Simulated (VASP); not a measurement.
OSZICAR of a VASP run on C₃₂HSi₃₂:

### OSZICAR
```
       N       E                     dE             d eps       ncg     rms          rms(c)
DAV:   1     0.141196217090E+04    0.14120E+04   -0.11619E+05   652   0.122E+03
DAV:   2    -0.372635880862E+03   -0.17846E+04   -0.16926E+04   850   0.269E+02
DAV:   3    -0.517866773888E+03   -0.14523E+03   -0.14409E+03   784   0.772E+01
DAV:   4    -0.521193177734E+03   -0.33264E+01   -0.33158E+01   768   0.133E+01
DAV:   5    -0.521277904434E+03   -0.84727E-01   -0.84585E-01   800   0.212E+00    0.493E+01
RMM:   6    -0.460726746366E+03    0.60551E+02   -0.17915E+02   652   0.230E+01    0.230E+01
RMM:   7    -0.462092344207E+03   -0.13656E+01   -0.74668E+01   652   0.159E+01    0.108E+01
RMM:   8    -0.461148236207E+03    0.94411E+00   -0.73114E+00   652   0.591E+00    0.365E+00
RMM:   9    -0.461164076117E+03   -0.15840E-01   -0.75583E-01   652   0.226E+00    0.140E+00
RMM:  10    -0.461095970705E+03    0.68105E-01   -0.11710E-01   654   0.754E-01    0.622E-01
RMM:  11    -0.461095517793E+03    0.45291E-03   -0.11442E-01   652   0.554E-01    0.355E-01
RMM:  12    -0.461104277119E+03   -0.87593E-02   -0.52580E-02   652   0.417E-01    0.410E-01
RMM:  13    -0.461097284811E+03    0.69923E-02   -0.10435E-02   652   0.199E-01    0.165E-01
RMM:  14    -0.461097064794E+03    0.22002E-03   -0.89687E-03   652   0.157E-01    0.314E-02
RMM:  15    -0.461097128322E+03   -0.63528E-04   -0.75427E-04   665   0.669E-02    0.360E-02
RMM:  16    -0.461097140717E+03   -0.12394E-04   -0.14831E-04   641   0.222E-02    0.347E-02
RMM:  17    -0.461097131871E+03    0.88453E-05   -0.16530E-05   405   0.865E-03
   1 F= -.46109713E+03 E0= -.46108865E+03  d E =-.461097E+03  mag=     1.0000
       N       E                     dE             d eps       ncg     rms          rms(c)
DAV:   1    -0.461440302872E+03   -0.34316E+00   -0.12573E+02   680   0.284E+01    0.358E+00
RMM:   2    -0.461461374915E+03   -0.21072E-01   -0.25753E+00   652   0.387E+00    0.147E+00
RMM:   3    -0.461422613392E+03    0.38762E-01   -0.46451E-01   654   0.151E+00    0.794E-01
RMM:   4    -0.461422766448E+03   -0.15306E-03   -0.10625E-01   667   0.666E-01    0.375E-01
RMM:   5    -0.461423921919E+03   -0.11555E-02   -0.17533E-02   689   0.286E-01    0.169E-01
RMM:   6    -0.461424172605E+03   -0.25069E-03   -0.32297E-03   681   0.125E-01    0.741E-02
RMM:   7    -0.461424216353E+03   -0.43748E-04   -0.63910E-04   681   0.564E-02    0.261E-02
RMM:   8    -0.461424228391E+03   -0.12038E-04   -0.15290E-04   670   0.274E-02    0.134E-02
RMM:   9    -0.461424230105E+03   -0.17133E-05   -0.28274E-05   446   0.127E-02
   2 F= -.46142423E+03 E0= -.46142065E+03  d E =-.327098E+00  mag=     1.0000
       N       E                     dE             d eps       ncg     rms          rms(c)
DAV:   1    -0.461578448202E+03   -0.15422E+00   -0.16553E+01   680   0.103E+01    0.117E+00
RMM:   2    -0.461576445326E+03    0.20029E-02   -0.30164E-01   652   0.132E+00    0.517E-01
RMM:   3    -0.461571277769E+03    0.51676E-02   -0.62810E-02   653   0.539E-01    0.222E-01
RMM:   4    -0.461571750296E+03   -0.47253E-03   -0.12090E-02   667   0.231E-01    0.112E-01
RMM:   5    -0.461571861950E+03   -0.11165E-03   -0.21009E-03   682   0.101E-01    0.488E-02
RMM:   6    -0.461571892518E+03   -0.30567E-04   -0.38905E-04   675   0.440E-02    0.252E-02
RMM:   7    -0.461571898290E+03   -0.57727E-05   -0.79078E-05   602   0.201E-02
   3 F= -.46157190E+03 E0= -.46156664E+03  d E =-.474766E+00  mag=     1.0000
       N       E                     dE             d eps       ncg     rms          rms(c)
DAV:   1    -0.461647701595E+03   -0.75809E-01   -0.91453E+00   674   0.802E+00    0.816E-01
RMM:   2    -0.461649599069E+03   -0.18975E-02   -0.16302E-01   652   0.985E-01    0.361E-01
RMM:   3    -0.461648157753E+03    0.14413E-02   -0.33639E-02   655   0.396E-01    0.180E-01
RMM:   4    -0.461648416603E+03   -0.25885E-03   -0.78161E-03   675   0.174E-01    0.841E-02
RMM:   5    -0.461648474515E+03   -0.57913E-04   -0.10595E-03   671   0.760E-02    0.401E-02
RMM:   6    -0.461648493745E+03   -0.19230E-04   -0.23898E-04   669   0.353E-02    0.204E-02
RMM:   7    -0.461648496911E+03   -0.31656E-05   -0.49476E-05   511   0.159E-02
   4 F= -.46164850E+03 E0= -.46164571E+03  d E =-.765986E-01  mag=     1.0000
       N       E                     dE             d eps       ncg     rms          rms(c)
DAV:   1    -0.461648592277E+03   -0.98531E-04   -0.11134E-02   760   0.280E-01    0.285E-02
RMM:   2    -0.461648592065E+03    0.21126E-06   -0.18998E-04   652   0.333E-02    0.124E-02
RMM:   3    -0.461648590120E+03    0.19454E-05   -0.39049E-05   473   0.134E-02    0.638E-03
RMM:   4    -0.461648590151E+03   -0.30937E-07   -0.74552E-06   390   0.553E-03
   5 F= -.46164859E+03 E0= -.46164573E+03  d E =-.766919E-01  mag=     1.0000
       N       E                     dE             d eps       ncg     rms          rms(c)
DAV:   1    -0.461662539255E+03   -0.13949E-01   -0.23744E+00   652   0.409E+00    0.418E-01
RMM:   2    -0.461663292949E+03   -0.75369E-03   -0.48038E-02   652   0.545E-01    0.199E-01
RMM:   3    -0.461662745460E+03    0.54749E-03   -0.10335E-02   655   0.224E-01    0.905E-02
RMM:   4    -0.461662880576E+03   -0.13512E-03   -0.23408E-03   680   0.961E-02    0.469E-02
RMM:   5    -0.461662888146E+03   -0.75704E-05   -0.28608E-04   661   0.410E-02    0.217E-02
RMM:   6    -0.461662895518E+03   -0.73715E-05   -0.82114E-05   618   0.200E-02
   6 F= -.46166290E+03 E0= -.46166025E+03  d E =-.143054E-01  mag=     1.0000
       N       E                     dE             d eps       ncg     rms          rms(c)
DAV:   1    -0.461663905256E+03   -0.10171E-02   -0.98309E-02   728   0.831E-01    0.845E-02
RMM:   2    -0.461663919794E+03   -0.14538E-04   -0.19262E-03   652   0.109E-01    0.400E-02
RMM:   3    -0.461663892288E+03    0.27506E-04   -0.43147E-04   655   0.452E-02    0.173E-02
RMM:   4    -0.461663898089E+03   -0.58003E-05   -0.93366E-05   662   0.193E-02
   7 F= -.46166390E+03 E0= -.46166121E+03  d E =-.153079E-01  mag=     1.0000
       N       E                     dE             d eps       ncg     rms          rms(c)
DAV:   1    -0.461666753983E+03   -0.28617E-02   -0.36636E-01   655   0.160E+00    0.162E-01
RMM:   2    -0.461666783566E+03   -0.29584E-04   -0.60771E-03   652   0.190E-01    0.718E-02
RMM:   3    -0.461666713290E+03    0.70276E-04   -0.13433E-03   656   0.792E-02    0.325E-02
RMM:   4    -0.461666724569E+03   -0.11279E-04   -0.27894E-04   675   0.343E-02    0.160E-02
RMM:   5    -0.461666726989E+03   -0.24198E-05   -0.42061E-05   483   0.148E-02
   8 F= -.46166673E+03 E0= -.46166368E+03  d E =-.282890E-02  mag=     1.0000
       N       E                     dE             d eps       ncg     rms          rms(c)
DAV:   1    -0.461666732208E+03   -0.76387E-05   -0.50641E-04   736   0.591E-02    0.764E-03
RMM:   2    -0.461666732562E+03   -0.35377E-06   -0.12035E-05   379   0.839E-03    0.397E-03
RMM:   3    -0.461666732671E+03   -0.10927E-06   -0.23899E-06   372   0.346E-03    0.240E-03
RMM:   4    -0.461666732670E+03    0.55297E-09   -0.21334E-07   161   0.163E-03
   9 F= -.46166673E+03 E0= -.46166367E+03  d E =-.283458E-02  mag=     1.0000
       N       E                     dE             d eps       ncg     rms          rms(c)
DAV:   1    -0.461667885780E+03   -0.11531E-02   -0.11490E-01   652   0.901E-01    0.848E-02
RMM:   2    -0.461667940887E+03   -0.55106E-04   -0.17699E-03   652   0.104E-01    0.400E-02
RMM:   3    -0.461667926947E+03    0.13940E-04   -0.39319E-04   658   0.429E-02    0.191E-02
RMM:   4    -0.461667930400E+03   -0.34523E-05   -0.92751E-05   664   0.192E-02
  10 F= -.46166793E+03 E0= -.46166486E+03  d E =-.119773E-02  mag=     1.0000
       N       E                     dE             d eps       ncg     rms          rms(c)
DAV:   1    -0.461668083808E+03   -0.15686E-03   -0.30563E-02   693   0.464E-01    0.445E-02
RMM:   2    -0.461668100806E+03   -0.16998E-04   -0.48618E-04   652   0.547E-02    0.219E-02
RMM:   3    -0.461668098407E+03    0.23999E-05   -0.10958E-04   658   0.227E-02    0.109E-02
RMM:   4    -0.461668099358E+03   -0.95187E-06   -0.24875E-05   426   0.102E-02
  11 F= -.46166810E+03 E0= -.46166502E+03  d E =-.136669E-02  mag=     1.0000
       N       E                     dE             d eps       ncg     rms          rms(c)
DAV:   1    -0.461668518624E+03   -0.42022E-03   -0.80171E-02   652   0.753E-01    0.739E-02
RMM:   2    -0.461668548391E+03   -0.29767E-04   -0.13892E-03   652   0.919E-02    0.364E-02
RMM:   3    -0.461668537459E+03    0.10932E-04   -0.36208E-04   660   0.396E-02    0.177E-02
RMM:   4    -0.461668541785E+03   -0.43264E-05   -0.82550E-05   627   0.176E-02
  12 F= -.46166854E+03 E0= -.46166564E+03  d E =-.442427E-03  mag=     1.0000
```

Which electronic solver shows in the log?

It is blocked Davidson (ALGO = Normal, or the opening steps of other solvers) and then RMM-DIIS (ALGO = Fast or VeryFast). The INCAR had ALGO = Fast.

How was spin treated?

Collinear spin (ISPIN = 2): the summary line carries one mag value, 1.00 μB in the cell.

Can the final energy be trusted as converged?

Self-consistency was reached. It stopped with EDIFF = 1E-5, NELM = 100, NSW = 60 and EDIFFG = -0.03 after 12 ionic steps (PBE GGA, plane waves, VASP's PBE PAW potentials (set 64)).  The cell is charged, with a uniform compensating background. The supercell is sampled at Γ alone, which is coarse: total energies, pressure and levels can be off, energies of defects by several tenths of an eV.

The cell is a supercell with a defect, built from SiC (zinc blende): H_i, charge -2. The unpaired electron isn't bound at the hydrogen: it is spread over the whole cell (every site moment is below 0.01 μB), as in a conduction-band state, so the energy isn't that of a localised -2 defect. The total moment is imposed (NUPDOWN), so this need not be the lowest spin state.
